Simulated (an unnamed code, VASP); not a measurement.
# NbN (NbN strained to the junction's net) in two plane-wave programs

Aim: how closely do two programs agree when they are given the same cell, functional and k mesh? The cell is generated by rule, not measured, and may not be a known phase. The structure shown is the end of the unnamed-code relaxation below.

Method: plane waves, with VASP 6.6.1 beside it; PBE, in the unnamed code.

**1. Set-up**

Symmetry: R-3m, No. 166, trigonal system. The conventional cell has a = 3.200 Å, b = 3.200 Å, c = 7.459 Å, α = 90.00°, β = 90.00°, γ = 120.00°. Nearest to Nb lie 6 N at 2.23 Å. Nearest to N lie 6 Nb at 2.23 Å. Farther neighbours and most contacts between anions are not listed.

**2. The unnamed code: relaxation, PBE**

The unnamed code runs on its default PAW (the set named soft_2) files.

This run makes the geometry at which the two programs are then compared.

The input, input.yaml:

```yaml
crystal:
  lattice:
    - [3.2, 0.0, 0.0]
    - [-1.6, 2.7712812921, 0.0]
    - [0.0, 0.0, 7.5277727442]
  atoms:
    - { symbol: Nb, position: [0.0, 0.0, 0.0] }
    - { symbol: "N", position: [0.3333333333, 0.6666666667, 0.1666666667] }
    - { symbol: Nb, position: [0.6666666667, 0.3333333333, 0.3333333333] }
    - { symbol: "N", position: [0.0, 0.0, 0.5] }
    - { symbol: Nb, position: [0.3333333333, 0.6666666667, 0.6666666667] }
    - { symbol: "N", position: [0.6666666667, 0.3333333333, 0.8333333333] }
kpoints:
  mp_grid: { grid: [12, 12, 4] }
scf:
  occupations: { method: fermi_dirac, width: 0.1 }
  max_iter: 150
hamiltonian:
  xc: pbe
relax:
  f_tol: 0.01
  max_steps: 40
  cell: { fix: [a, b, angles] }
```

Launch:

```bash
$ dft run input.yaml --threads 4 --pin off --max-ram 10240MiB --backend cpu --events-out ev --progress --plain --runs-dir out
```

Numbers of over 12 decimals in the logs are rounded to 6 here.

What it wrote:

```text
Engine: dft, aarch64-unknown-linux-gnu
Pseudopotentials: kind: paw
Pseudopotential: Nb, paw, valence charge 13, recommended cutoff 420 eV (normal), Nb.paw
Pseudopotential: N, paw, valence charge 5, recommended cutoff 420 eV (normal), N.paw
Functional definition: PBE
  parameter kappa = 0.804
  parameter beta = 0.066725
  exchange = pbe_x(kappa = kappa, mu = beta*pi^2/3)
  correlation = pbe_c(beta = beta)
Crystal: 6 atoms, lattice volume = 66.757 Å³
Basis set: ecut = 420 eV, 1321 PW (Γ), exchange–correlation on 48×48×108 points (8 copies of the dense FFT grid, shifted against one another)
Bands: 33, of which v1, the nominal top of the filled ones, is band 27 counted from 1 (26 counted from 0)
Symmetry: 36 space group operations
Space group: R-3m (ITA 166), of the structure as read, at distance tolerance 4.1e-5 Å
k-points: 69 of 576
Non-local potential: Nb, projectors of the file, l = 0: 3, l = 1: 2, l = 2: 2, l = 3: 1
Non-local potential: N, projectors of the file, l = 0: 2, l = 1: 2, l = 2: 1
PAW form: soft (Blöchl's): semilocal exchange-correlation on the pseudo side does not see the compensation charge
PAW one-centre angular grid: Nb, 590 points (default); XC on 64 Gauss nodes
PAW one-centre angular grid: N, 110 points (default); XC on 64 Gauss nodes
Initial density: superposition of atomic densities (neutral atoms: chi_scale 0, normalization atom), corrected by the library's trained network
Initial wavefunctions: pseudopotential atomic-orbital guess
Functional: x = pbe(κ = 0.804, μ = 0.219515), c = pbe(β = 0.066725)
SCF iter   1: F=—  HF=-14814.594103 eV  |F-HF|=—  |Δ(HF+E_count)|=         —  Δρ=2.19e-3  dr2=1.29e-3  ethr=1.77e-3  ⟨swp⟩=5.3  Hψ=20004  notcnv=0  defer=8
automatic band count: the SCF goes on with 39 bands, as 33 were too few: the levels above may hold too much charge
preconditioner: auto → Kerker (q_TF=auto, 2.634 Å⁻¹)  [metal: Δε(μ)=0.007 eV  Ē_g=9.740 eV  σ=0.100 eV  W_gap=0.02  n_scr=24 (ndim 8)  ℏωp=24.9 eV  f_vac=0.000  D(μ)=3.13/eV (n_scr^D=36)]
SCF iter   2: F=—  HF=-14814.593588 eV  |F-HF|=—  |Δ(HF+E_count)|=   5.15e-4  Δρ=1.37e-3  dr2=6.34e-4  ethr=2.39e-6  ⟨swp⟩=2.0  Hψ=4602  notcnv=0  defer=7
SCF iter   3: F=—  HF=-14814.593817 eV  |F-HF|=—  |Δ(HF+E_count)|=   2.29e-4  Δρ=2.74e-4  dr2=4.57e-5  ethr=1.17e-6  ⟨swp⟩=2.0  Hψ=3486  notcnv=0  defer=7
SCF iter   4: F=—  HF=-14814.593848 eV  |F-HF|=—  |Δ(HF+E_count)|=   3.08e-5  Δρ=1.18e-4  dr2=8.84e-6  ethr=8.45e-8  ⟨swp⟩=2.0  Hψ=3033  notcnv=0  defer=7
iter 5 did not close the SCF: its close was put off for the readings that it lacked (scf_convergence_deferred on its scf_iter line)
SCF iter   5: F=-14814.593847 eV  HF=-14814.593847 eV  |F-HF|=2.57e-8  |Δ(HF+E_count)|=   3.57e-7  Δρ=1.55e-5  dr2=9.27e-8  ethr=1.64e-8  ⟨swp⟩=2.0  Hψ=3362  notcnv=0  defer=7
SCF iter   6: F=-14814.593847 eV  HF=-14814.593847 eV  |F-HF|=1.20e-9  |Δ(HF+E_count)|=   3.76e-8  Δρ=2.18e-6  dr2=1.40e-9  ethr=1.72e-10  ⟨swp⟩=2.0  Hψ=8875  notcnv=0
SCF 1 converged in 6 iterations: F = -14814.593847 eV  dr2 = 1.40e-9
  greatest PAW one-centre occupation: 0.998 electrons in one spin orbital (limit 2), on the Nb atom at site 4 (counted from 0), in its partial waves of l = 0
relax step   1: F+E_penalty+E_count = -14814.59384735 eV  Δ(F+E_penalty+E_count) = +0.000e0 eV  max|allowed force component| = 7.573e-27 eV/Å  Δτ_max = 0.0000 Å  P = -8.290 GPa  Ω = 66.757 Å³  fix = [a, b, alpha, beta, gamma]  reactions: a -10.584, b -10.584 GPa  (6 SCF iters, dr2 threshold 1.00e-7 eV, accepted)
[...]
relax step   4: F+E_penalty+E_count = -14814.60085718 eV  Δ(F+E_penalty+E_count) = +1.454e-3 eV  max|allowed force component| = 3.745e-26 eV/Å  Δτ_max = 0.0000 Å  P = -5.822 GPa  Ω = 66.164 Å³  fix = [a, b, alpha, beta, gamma]  reactions: a -8.686, b -8.686 GPa  stress off target by 9.40e-2 GPa on what of the cell is left free  SCF on the basis re-selected at this cell (its energy is not comparable with the rows above)  (8 SCF iters)
[...]
relax step   5: F+E_penalty+E_count = -14814.60089995 eV  Δ(F+E_penalty+E_count) = -4.277e-5 eV  max|allowed force component| = 9.119e-27 eV/Å  Δτ_max = 0.0000 Å  P = -5.758 GPa  Ω = 66.149 Å³  energy of the carried Pulay correction = +3.837e-5 eV  fix = [a, b, alpha, beta, gamma]  reactions: a -8.637, b -8.637 GPa  (6 SCF iters, dr2 threshold 2.21e-8 eV, accepted)
[...]
relax step   6: F+E_penalty+E_count = -14814.60088221 eV  Δ(F+E_penalty+E_count) = +1.774e-5 eV  max|allowed force component| = 5.460e-27 eV/Å  Δτ_max = 0.0000 Å  P = -5.759 GPa  Ω = 66.149 Å³  fix = [a, b, alpha, beta, gamma]  reactions: a -8.637, b -8.637 GPa  stress off target by 2.18e-3 GPa on what of the cell is left free  SCF on the basis re-selected at this cell (its energy is not comparable with the rows above)  (7 SCF iters)
basis re-selected at this cell: Δ(F+E_penalty+E_count) = +1.774e-5 eV, ΔP = -0.000 GPa vs the last step (what re-selecting the basis moved, of the pressure what is left beyond the Pulay correction that the steps carried, after the strain that the cell walked since its last selection, with what the two solves' SCF thresholds leave and, on support functions, any second-order correction that the steps lacked; it is no m [...]
SCF converged after 7 iterations
Free energy (F): -14814.600882 eV
Harris-Foulkes:  -14814.600882 eV  (|F-HF|=3.64e-12)
Internal energy: -14814.497287 eV  (E = F + TS)
E sigma→0 (E₀):  -14814.549085 eV
Entropy (-TS):   -0.103595 eV (-17.266 meV/atom)
Fermi energy:    19.696693 eV
--- Per-component energies (eV) ---
  E_band       = -72.516176
  E_kinetic    = 1577.686753
  E_local      = -2247.941831  (includes V_loc(G=0)·N_el)
  E_nonlocal   = 490.982825
  E_hartree    = 677.370163
  E_xc         = -709.326216
  E_vxc        = -871.653352  (∫ρ·V_xc dr)
  E_paw        = -9599.609882  (= ΣΔE_a)
  E_vpaw       = -376.331189  (= ΣTr[D̂ρ^β])
  E_aug_tail   = 0.000293  (compensation charges beyond the density's cutoff)
  E_ewald      = -5003.659392
  E_smearing   = -0.103595  (= −TS)
  E_closure    = 0.000000  (closes the sum)
  Σ components = -14814.600882   (vs F -14814.600882, Δ=0.00e0)
--- Forces (eV/Å), atoms counted from 1 ---
  atom   1  Nb     0.00000000     0.00000000     0.00000000
  atom   2  N     -0.00000000     0.00000000     0.00000000
  atom   3  Nb    -0.00000000    -0.00000000    -0.00000000
  atom   4  N      0.00000000     0.00000000     0.00000000
  atom   5  Nb     0.00000000    -0.00000000     0.00000000
  atom   6  N     -0.00000000    -0.00000000     0.00000000
  max |Σ_I F_I| component: 4.78e-27 eV/Å
--- Stress (GPa, compression-positive) ---
       -8.636696      -0.000000       0.000000
        0.000000      -8.636696      -0.000000
        0.000000      -0.000000      -0.002176
  P = ⅓ Tr σ = -5.7585 GPa (-57.585 kbar)
--- Relaxed structure (4 steps of the walk, 4 accepted, 2 SCFs on fresh bases) ---
  F+E_penalty+E_count = -14814.60088221 eV   max|allowed force component| = 5.460e-27 eV/Å   (the final SCF, on the basis selected at the relaxed cell)
  cell:  # Å, volume = 66.1492 Å³
    - [3.200000, 0, 0]
    - [-1.600000, 2.771281, 0]
    - [0, 0, 7.459235]
  atoms:
    - { symbol: Nb, position: [0, 0, 0] }
    - { symbol: N, position: [0.333333, 0.666667, 0.166667] }
    - { symbol: Nb, position: [0.666667, 0.333333, 0.333333] }
    - { symbol: N, position: [0, 0, 0.5] }
    - { symbol: Nb, position: [0.333333, 0.666667, 0.666667] }
    - { symbol: N, position: [0.666667, 0.333333, 0.833333] }
```

The job ended after 12 s (4 threads of Arm Neoverse V1, shared host; peak memory 0.48 GiB).

Reading the cycles: dr2 is the Hartree energy of the density residual (eV), the measure of convergence; HF is the Harris–Foulkes estimate of the energy, which meets the free energy F at convergence.

**3. VASP: single point, PBE**

The same cell, functional, mesh and smearing now go to VASP, with its own data sets.

Lines of VASP's logs that name or quote its potential files are left out.

The input, INCAR:

```
SYSTEM = NbN
PREC = Accurate
ENCUT = 520
EDIFF = 1E-6
ISMEAR = -1
SIGMA = 0.1
LREAL = .FALSE.
LASPH = .TRUE.
NELM = 100
ALGO = Normal
ISIF = 2
LWAVE = .FALSE.
LCHARG = .FALSE.
GGA = PE
NBANDS = 36
```

The input, POSCAR:

```
NbN
1.0
    3.2000000000      0.0000000000      0.0000000000
   -1.6000000000      2.7712812921      0.0000000000
    0.0000000000      0.0000000000      7.4592350388
Nb N
3 3
Direct
    0.0000000000      0.0000000000      0.0000000000
    0.6666666667      0.3333333333      0.3333333333
    0.3333333333      0.6666666667      0.6666666667
    0.3333333333      0.6666666667      0.1666666667
    0.0000000000      0.0000000000      0.5000000000
    0.6666666667      0.3333333333      0.8333333333
```

The input, KPOINTS:

```
regular mesh
0
G
  12 12 4
  0 0 0
```

The projector-augmented-wave data sets are Nb_sv and N (PBE family, release 64).

Launch:

```bash
$ mpirun -np 1 vasp_std > vasp.out
```

What it wrote:

```text
[banner, memory and clock lines left out]
POSCAR found type information on POSCAR NbN
 POSCAR found :  2 types and       6 ions
 LDA part: xc-table for (Slater+PW92), standard interpolation
 POSCAR, INCAR and KPOINTS ok, starting setup
 FFT: planning ... GRIDC
 FFT: planning ... GRID_SOFT
 FFT: planning ... GRID
 WAVECAR not read
 entering main loop
N       E                     dE             d eps       ncg     rms          rms(c)
DAV:   1     0.648794380119E+03    0.64879E+03   -0.29822E+04  4968   0.159E+03
DAV:   2    -0.158687519716E+02   -0.66466E+03   -0.64837E+03  5920   0.627E+02
DAV:   3    -0.688159498703E+02   -0.52947E+02   -0.51950E+02  8564   0.145E+02
DAV:   4    -0.718813052240E+02   -0.30654E+01   -0.30345E+01  8536   0.280E+01
DAV:   5    -0.719855583061E+02   -0.10425E+00   -0.10343E+00  7884   0.542E+00    0.214E+01
DAV:   6    -0.618925754223E+02    0.10093E+02   -0.62304E+01  7576   0.413E+01    0.762E+00
DAV:   7    -0.616102196776E+02    0.28236E+00   -0.49940E+00  9024   0.123E+01    0.450E+00
DAV:   8    -0.615743745111E+02    0.35845E-01   -0.35877E-01  6888   0.346E+00    0.117E+00
DAV:   9    -0.615730947164E+02    0.12798E-02   -0.55343E-02  9468   0.163E+00    0.547E-01
DAV:  10    -0.615737833764E+02   -0.68866E-03   -0.99385E-03  7416   0.768E-01    0.177E-01
DAV:  11    -0.615735918287E+02    0.19155E-03   -0.15955E-03  7568   0.326E-01    0.751E-02
DAV:  12    -0.615735887314E+02    0.30973E-05   -0.61649E-05  8096   0.534E-02    0.283E-02
DAV:  13    -0.615735875641E+02    0.11673E-05   -0.51120E-06  6448   0.157E-02    0.285E-03
DAV:  14    -0.615735874672E+02    0.96906E-07   -0.47169E-07  4456   0.646E-03
   1 F= -.61573587E+02 E0= -.61521772E+02  d E =-.103631E+00
```

OUTCAR, selected parts (step 3):

```text
 ion  position               nearest neighbor table
   1  0.000  0.000  0.000-   4 2.23   6 2.23   4 2.23   6 2.23   6 2.23   4 2.23
   2  0.667  0.333  0.333-   4 2.23   4 2.23   5 2.23   4 2.23   5 2.23   5 2.23
   3  0.333  0.667  0.667-   6 2.23   6 2.23   5 2.23   6 2.23   5 2.23   5 2.23
   4  0.333  0.667  0.167-   2 2.23   2 2.23   1 2.23   2 2.23   1 2.23   1 2.23
   5  0.000  0.000  0.500-   2 2.23   3 2.23   3 2.23   2 2.23   2 2.23   3 2.23
   6  0.667  0.333  0.833-   3 2.23   3 2.23   1 2.23   3 2.23   1 2.23   1 2.23

   3 primitive cells build up your supercell.

   3 primitive cells build up your supercell.

----------------------------------------------------------------------------------------

  volume of cell :      22.0497

  direct lattice vectors                    reciprocal lattice vectors
    -1.600000000 -0.923760431 -2.486411680    -0.312500000 -0.180421959 -0.134062004
    -0.000000000  1.847520861 -2.486411679     0.000000000  0.360843918 -0.134062004
     1.600000000 -0.923760431 -2.486411679     0.312500000 -0.180421959 -0.134062004

 Following reciprocal coordinates:
            Coordinates               Weight
  0.000000  0.000000  0.000000      1.000000
  0.083333 -0.000000  0.000000      6.000000
  0.166667  0.000000  0.000000      6.000000
  0.250000  0.000000  0.000000      6.000000
  0.333333  0.000000  0.000000      6.000000
  0.416667 -0.000000  0.000000      6.000000
  0.500000  0.000000  0.000000      3.000000
[...]
7     -19.3051      2.00000
      8     -19.3051      2.00000
      9     -19.3051      2.00000
     10     -18.8914      2.00000
     11     -18.8914      2.00000
     12     -18.8914      2.00000
     13      -2.4534      2.00000
     14      -2.4534      2.00000
     15      -2.4534      2.00000
     16       6.0911      2.00000
     17       6.0911      2.00000
     18       6.0911      2.00000
     19       7.4205      2.00000
     20       7.4205      2.00000
     21       7.4205      2.00000
     22       7.5950      2.00000
     23       7.5950      2.00000
     24       7.5950      2.00000
     25      12.4773      1.99967
     26      12.4773      1.99967
     27      12.4773      1.99967
     28      14.7778      0.00000
     29      14.7778      0.00000
     30      14.7778      0.00000
     31      15.1235      0.00000
     32      15.1235      0.00000
     33      15.1235      0.00000
     34      16.8163      0.00000
     35      16.8163      0.00000
     36      16.8164      0.00000

 k-point    20 :       0.0000    0.0000    0.2500
  band No.  band energies     occupation
      1     -43.0604      2.00000
      2     -43.0019      2.00000
      3     -42.9426      2.00000
      4     -19.6180      2.00000
      5     -19.2054      2.00000
      6     -18.8883      2.00000
      7     -18.8883      2.00000
      8     -18.8412      2.00000
      9     -18.8412      2.00000
     10     -18.7934      2.00000
     11     -18.7934      2.00000
     12     -18.7632      2.00000
     13      -3.8456      2.00000
     14      -2.8692      2.00000
     15      -1.7483      2.00000
     16       4.8346      2.00000
     17       6.4589      2.00000
     18       6.4589      2.00000
     19       6.9305      2.00000
     20       7.5816      2.00000
     21       7.5816      2.00000
     22       9.4949      2.00000
     23       9.4949      2.00000
     24       9.6629      2.00000
     25      11.4484      2.00000
     26      11.4484      2.00000
     27      12.0798      1.99999
     28      12.8120      1.99075
     29      12.8120      1.99075
     30      12.8655      1.98426
     31      13.9533      0.00474
     32      13.9533      0.00474
     33      14.6303      0.00001
     34      14.6303      0.00001
     35      14.6997      0.00000
     36      16.8688      0.00000

 k-point    21 :       0.0833   -0.0000    0.2500
  band No.  band energies     occupation
      1     -43.0545      2.00000
      2     -42.9976      2.00000
      3     -42.9403      2.00000
      4     -19.5983      2.00000
      5     -19.2143      2.00000
      6     -18.9362      2.00000
      7     -18.8836      2.00000
      8     -18.8789      2.00000
      9     -18.8776      2.00000
     10     -18.8357      2.00000
     11     -18.7867      2.00000
     12     -18.7467      2.00000
     13      -3.7311      2.00000
     14      -2.8441      2.00000
     15      -1.8238      2.00000
     16       4.9331      2.00000
     17       6.4391      2.00000
     18       6.5643      2.00000
     19       6.7011      2.00000
     20       7.7073      2.00000
     21       7.9012      2.00000
     22       8.8766      2.00000
     23       9.0052      2.00000
     24       9.6541      2.00000
     25      11.4374      2.00000
     26      11.8010      2.00000
     27      11.9078      2.00000
     28      12.3218      1.99993
     29      13.3945      0.77706
     30      13.5950      0.15762
     31      13.8616      0.01182
     32      14.1887      0.00045
     33      14.3451      0.00009
     34      14.7281      0.00000
     35      15.2317      0.00000
     36      16.1830      0.00000

 k-point    22 :       0.0000    0.0833    0.2500
  band No.  band energies     occupation
      1     -43.0544      2.00000
      2     -42.9978      2.00000
      3     -42.9402      2.00000
      4     -19.5995      2.00000
      5     -19.2174      2.00000
      6     -18.9123      2.00000
      7     -18.9067      2.00000
      8     -18.8895      2.00000
      9     -18.8444      2.00000
     10     -18.8210      2.00000
     11     -18.8160      2.00000
     12     -18.7513      2.00000
     13      -3.7381      2.00000
     14      -2.8229      2.00000
     15      -1.8410      2.00000
     16       4.9623      2.00000
     17       6.5096      2.00000
     18       6.6546      2.00000
     19       6.6793      2.00000
     20       7.3210      2.00000
     21       8.0011      2.00000
     22       8.5300      2.00000
     23       9.5119      2.00000
     24       9.7570      2.00000
     25      11.0501      2.00000
     26      12.1038      1.99999
     27      12.4761      1.99968
     28      12.5223      1.99949
     29      12.6206      1.99863
     30      13.5208      0.30450
     31      13.6500      0.09405
     32      13.8234      0.01727
     33      14.6532      0.00000
     34      14.9518      0.00000
     35      15.2021      0.00000
     36      15.9392      0.00000

 [... further k-points ...]

------------------------ aborting loop because EDIFF is reached ----------------------------------------

  FORCE on cell =-STRESS in cart. coord.  units (eV):
  Direction    XX          YY          ZZ          XY          YZ          ZX
  --------------------------------------------------------------------------------------
  augment    66.30205    66.30208    67.10391     0.00003    -0.00000     0.00000
  -------------------------------------------------------------------------------------
  Total       -3.7799917     -3.7799917     -0.1999074     -0.0000000     -0.0000000      0.0000000
  in kB      -91.5538369    -91.5538369     -4.8418872     -0.0000000     -0.0000000      0.0000000
  external PRESSURE =     -62.6498537 kB  Pullay stress =       0.0000000 kB

 VOLUME and BASIS-vectors are now :
 -----------------------------------------------------------------------------
  energy-cutoff  :      520.00
  volume of cell :       66.15
      direct lattice vectors                 reciprocal lattice vectors
     3.200000000  0.000000000  0.000000000     0.312500000  0.180421959  0.000000000
    -1.600000000  2.771281292  0.000000000     0.000000000  0.360843918  0.000000000
     0.000000000  0.000000000  7.459235039     0.000000000  0.000000000  0.134062004

 POSITION                                       TOTAL-FORCE (eV/Angst)
 -----------------------------------------------------------------------------------
      0.00000      0.00000      0.00000        -0.000000      0.000000     -0.000000
      1.60000      0.92376      2.48641        -0.000000      0.000000      0.000000
     -0.00000      1.84752      4.97282         0.000000      0.000000     -0.000000
     -0.00000      1.84752      1.24321         0.000000      0.000000     -0.000000
      0.00000      0.00000      3.72962        -0.000000      0.000000     -0.000000
      1.60000      0.92376      6.21603         0.000000     -0.000000     -0.000000
 -----------------------------------------------------------------------------------
    total drift:                                0.000000      0.000000     -0.000000

  FREE ENERGIE OF THE ION-ELECTRON SYSTEM (eV)
  ---------------------------------------------------
  free  energy   TOTEN  =       -61.5735874672 eV

  energy  without entropy=      -61.4699565030  energy(sigma->0) =      -61.52177199

[... 2 further parts left out ...]
```

The run ends at a pressure of -6.26 GPa.

**4. Differences**

Known differences besides the potentials themselves: the cutoff is 420 eV in the unnamed code and 520 eV in VASP; the unnamed code's pressure holds a Pulay correction, VASP's none. Total energies have different zeros and are not compared.

Compared:

| quantity | unnamed code | VASP | difference |
| --- | --- | --- | --- |
| pressure (GPa) | -5.76 | -6.26 | +0.51 |

**5. Outcome**

```
difference in pressure (single point, PBE) : 0.51 GPa
```

In words: The difference in pressure is 0.51 GPa (single point, PBE), within the 1 GPa picked in this series as the mark of a large difference. 1 further pair of this series is not shown here. How closely two codes agree says nothing of how well the functional describes the real material.

[Lines on the potential files, build, host, timing and source positions are cut from VASP's logs without a mark.]

[Logs are printed without paths, hosts, clocks, repeated set-up lines and the standing remarks that a program may print on its own settings, such as how far it seeks lower states.]

[Hosts, paths, dates, database ids (printed as entryN), source tags and the programs' standing remarks are cut or masked in the printed files.]

[VASP runs that did not converge can be left out without a line of their own.]
